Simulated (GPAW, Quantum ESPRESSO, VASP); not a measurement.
**Code comparison for Pt5SnSi (P4/mmm, 7 atoms in the cell)**

Self-consistent single point.

```xyz
7
Lattice="4.0467 0.0000 0.0000 0.0000 4.0467 0.0000 0.0000 0.0000 7.1558" Properties=species:S:1:pos:R:3 pbc="T T T"
Si     0.0000     0.0000     3.5779
Sn     2.0234     2.0234     0.0000
Pt     0.0000     2.0234     2.1149
Pt     0.0000     2.0234     5.0409
Pt     2.0234     0.0000     2.1149
Pt     2.0234     0.0000     5.0409
Pt     0.0000     0.0000     0.0000
```

All programs got the same cell, k-point mesh and kind of occupations (in VASP's words: KPOINTS grid = 5 5 3; KPOINTS shift = 0 0 0; ISMEAR = -1; SIGMA = 0.05 eV); potentials, basis and cutoffs are each program's usual ones.

```csv
code,model,pressure (GPa),largest force (eV/Å),cutoff
VASP,"LDA (PZ), VASP's LDA PAW potentials (set 64)",-16.24,0.006,300 eV
Quantum ESPRESSO,"LDA (PZ), GBRV 1.5 ultrasoft (LDA) pseudopotentials",-17.11,0.028,40 Ry
GPAW,"LDA (Perdew-Wang 92), GPAW PAW datasets LDA (gpaw-data 1.0.1)",-16.24,0.013,600 eV
```

The spread over the programs that give each value: pressure within 0.87 GPa; largest force within 0.022 eV/Å.

The starting cell comes from a database of computed structures (which also holds hypothetical and non-ambient phases and stackings), without a prior relaxation at this level. Its lattice was rescaled by a random factor within 2.5 % of one. On VASP's run: Spin-orbit coupling is off. Spin polarisation is off. In the base run, with a pressure of about -16 GPa the cell is away from its equilibrium volume at this level.

Task: Why do the programs differ, and what cannot be compared?

Result: Differences of this kind can come from the potentials, where these differ, and from what each basis and cutoff leave unconverged. The valence holds different numbers of electrons (VASP 68, Quantum ESPRESSO 98, GPAW 98). The zero of total energies and Fermi levels follows the potentials and each program's conventions, so they are not compared here.

VASP's run is marked for a possible Pulay error in its stress at this cutoff; no cutoff test was made.

Left out of this page: unnamed code, ABINIT, CP2K, Elk, FLEUR and SIESTA (not drawn, or without a comparable value).
